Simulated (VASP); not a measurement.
VASP runs on Y₃TlC (space group Pm-3m) share one base input (LDA (Ceperley-Alder, Perdew-Zunger), plane waves, VASP's LDA PAW potentials (set 64)) and change the settings named in each case.

KPOINTS:
```
Automatic mesh
0
Gamma
6 6 6
0 0 0
```

INCAR:
```
# general
SYSTEM  = Y3TlC
PREC    = Accurate
ENCUT   = 400
LREAL   = .FALSE.
LASPH   = .TRUE.

# electronic loop
EDIFF   = 1E-6
NELM    = 100
ALGO    = Normal
LMAXMIX = 4

# smearing
ISMEAR  = -1
SIGMA   = 0.136

# ions
ISIF    = 2

# output
LWAVE   = .FALSE.
LCHARG  = .FALSE.
```

POSCAR:
```
Y3TlC
1
    4.9097300000     0.0000000000     0.0000000000
    0.0000000000     4.9097300000     0.0000000000
    0.0000000000     0.0000000000     4.9097300000
Y Tl C
3 1 1
Direct
  0.0000000000   0.5000000000   0.5000000000
  0.5000000000   0.0000000000   0.5000000000
  0.5000000000   0.5000000000   0.0000000000
  0.0000000000   0.0000000000   0.0000000000
  0.5000000000   0.5000000000   0.5000000000
```

POTCAR, in this order: Y_sv Tl_d C (LDA.64 set). Program: vasp_std.

```
change                                                                                                                                                  E(σ→0) (eV/atom)  pressure (GPa)  −TS (eV)
------------------------------------------------------------------------------------------------------------------------------------------------------  ----------------  --------------  --------
base run                                                                                                                                                         -7.3378           -4.77   -0.1059
GGA = PS, POTCAR Y_sv Tl_d C (PBE.64 set)                                                                                                                        -7.0990           -2.61   -0.1009
GGA_COMPAT = .FALSE., LNONCOLLINEAR = .TRUE., LSORBIT = .TRUE., MAGMOM = 0.0 0.0 0.0 0.0 0.0 0.0 0.0 0.0 0.0 0.0 0.0 0.0 0.0 0.0 0.0, program vasp_ncl           -7.4406           -4.97   -0.1120
KPOINTS 3×3×3 Γ-centred mesh                                                                                                                                     -7.3334           -4.77   -0.1280
```
 Energies of different potentials or functionals have different zeros.   At this cut-off the pressure may carry a Pulay error.

The structure comes from a computed database's Y3TlC entry (Pm-3m); how it stands against other phases isn't given here. The cell was not relaxed at this level.
